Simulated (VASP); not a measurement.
```yaml
crystal:
  lattice:
    - [1.59161, -2.75674, 0.00000]
    - [1.59161, 2.75674, 0.00000]
    - [0.00000, 0.00000, 13.29129]
  atoms:
    - { symbol: Mo, position: [0.33333, 0.66667, 0.25000] }
    - { symbol: Mo, position: [0.66667, 0.33333, 0.75000] }
    - { symbol: S, position: [0.33333, 0.66667, 0.86753] }
    - { symbol: S, position: [0.66667, 0.33333, 0.36753] }
    - { symbol: S, position: [0.66667, 0.33333, 0.13247] }
    - { symbol: S, position: [0.33333, 0.66667, 0.63247] }
```

Computed with PBE GGA, VASP's PBE PAW potentials (set 64) (plane waves; VASP 6.6.1). Numerical set-up: 480 eV cut-off, 12×12×4 Γ-centred mesh, Gaussian smearing of 0.050 eV, potentials Mo_sv S.

Without a dispersion term in the relaxation, distances and binding between the weakly bound layers, chains or molecules are unreliable, and so is what depends on them.

Each row applies one change to this cell, which was relaxed at other settings and keeps the small stress of the first row. The ions were not relaxed again in that row, as they are in the strained rows (c held fixed), so its σzz lies below their trend; at a fixed cut-off the stress holds a Pulay part, so it need not integrate to ΔE exactly. Stress is in GPa, positive when the cell is compressed; gaps are those on the k-mesh, and 0.00 means metallic.

```
change                                                          ΔE (meV/atom)    σxx    σyy   σzz  largest shear component, with its sign (GPa)  largest force (eV/Å)  gap (eV)
--------------------------------------------------------------  -------------  -----  -----  ----  --------------------------------------------  --------------------  --------
none                                                                      0.0   0.19   0.19  0.40                                          0.00                 0.016      1.24
biaxial strain of +0.5 % in the xy plane with the ions relaxed            0.4  -0.99  -0.99  0.49                                          0.00                 0.000      1.13
biaxial strain of -0.5 % in the xy plane with the ions relaxed            1.1   1.51   1.51  0.57                                          0.00                 0.000      1.27
biaxial strain of +1.0 % in the xy plane with the ions relaxed            2.2  -2.16  -2.16  0.46                                          0.00                 0.000      1.02
biaxial strain of -1.0 % in the xy plane with the ions relaxed            3.8   2.83   2.83  0.62                                          0.00                 0.000      1.29
biaxial strain of +1.5 % in the xy plane with the ions relaxed            5.5  -3.29  -3.29  0.43                                          0.00                 0.000      0.93
biaxial strain of -1.5 % in the xy plane with the ions relaxed            8.1   4.21   4.21  0.66                                          0.00                 0.000      1.31
biaxial strain of +2.0 % in the xy plane with the ions relaxed           10.1  -4.38  -4.38  0.40                                          0.00                 0.000      0.83
biaxial strain of -2.0 % in the xy plane with the ions relaxed           14.1   5.64   5.64  0.70                                          0.00                 0.000      1.33
biaxial strain of +2.5 % in the xy plane with the ions relaxed           16.1  -5.42  -5.42  0.37                                          0.00                 0.000      0.74
biaxial strain of -2.5 % in the xy plane with the ions relaxed           21.7   7.13   7.13  0.75                                          0.00                 0.000      1.35
biaxial strain of +3.0 % in the xy plane with the ions relaxed           23.4  -6.43  -6.43  0.34                                          0.00                 0.001      0.65
biaxial strain of -3.0 % in the xy plane with the ions relaxed           31.1   8.67   8.67  0.80                                          0.00                 0.000      1.37
```

Failed runs are left out, and for metals the shear rows, which the mesh's noise covers.

The compound is MoS2 in the 2H layered structure.
